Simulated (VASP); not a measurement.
Level of theory: PBE GGA, VASP's PBE PAW potentials (set 64) (plane waves; VASP).

A VASP calculation is set up with these files.

INCAR:
```
# general
SYSTEM  = TiN
PREC    = Accurate
ENCUT   = 520   # plane-wave cut-off (eV)
LREAL   = F   # projection in real space or not
LASPH   = T   # aspherical one-centre terms

# electronic loop
EDIFF   = 1E-3   # SCF stop (eV)
NELM    = 100
ALGO    = Normal   # blocked Davidson
LMAXMIX = 4   # l cut-off of mixed one-centre charges

# smearing
ISMEAR  = 1
SIGMA   = 0.1   # width (eV)

# functional
GGA     = PE

# ions
ISIF    = 2   # forces and stress, cell fixed

# output
LWAVE   = F
LCHARG  = F
```

### POSCAR
```
TiN
1
    0.0000000000     2.1624000000     2.1624000000
    2.1624000000     0.0000000000     2.1624000000
    2.1624000000     2.1624000000     0.0000000000
Ti N
1 1
Direct
  0.0000000000   0.0000000000   0.0000000000
  0.5000000000   0.5000000000   0.5000000000
```

### KPOINTS
```
Automatic mesh
0
Gamma
13 13 13
0 0 0
```

POTCAR, in this order: Ti_sv N (PBE.64 set). Program: vasp_std.

**Question.** Predict the energy per atom (σ→0), pressure, band gap (on the k-mesh).

**Answer.** 
```
Item                                                        Result
------------------------  ----------------------------------------
energy per atom (σ→0)                               -9.797 eV/atom
band gap (on the k-mesh)  none (metal, semimetal or under 0.01 eV)
pressure                                                -12.54 GPa
```

OSZICAR:
```
...
DAV:   6    -0.200081052117E+02    0.48373E+01   -0.33639E+01  2500   0.698E+01    0.675E+00
DAV:   7    -0.196422276081E+02    0.36588E+00   -0.40439E+00  2520   0.246E+01    0.436E+00
DAV:   8    -0.197132743086E+02   -0.71047E-01   -0.13117E+00  2304   0.160E+01    0.339E+00
DAV:   9    -0.196013452446E+02    0.11193E+00   -0.30875E-01  2264   0.796E+00    0.111E+00
DAV:  10    -0.195957101423E+02    0.56351E-02   -0.77799E-02  2256   0.397E+00    0.454E-01
DAV:  11    -0.195946132663E+02    0.10969E-02   -0.71719E-03  2392   0.991E-01    0.146E-01
DAV:  12    -0.195945119295E+02    0.10134E-03   -0.12601E-03  1304   0.585E-01
   1 F= -.19594512E+02 E0= -.19594308E+02  d E =-.613017E-03
```

The compound is TiN in the rock salt structure. The cell was not relaxed: it is held stretched beyond its equilibrium size, hence the large negative pressure. The run is one of a series of settings (EDIFF = 1E-3 against the base run), some of them coarse on purpose. The electron count is odd and the run is not spin-polarised, which forces a metal.
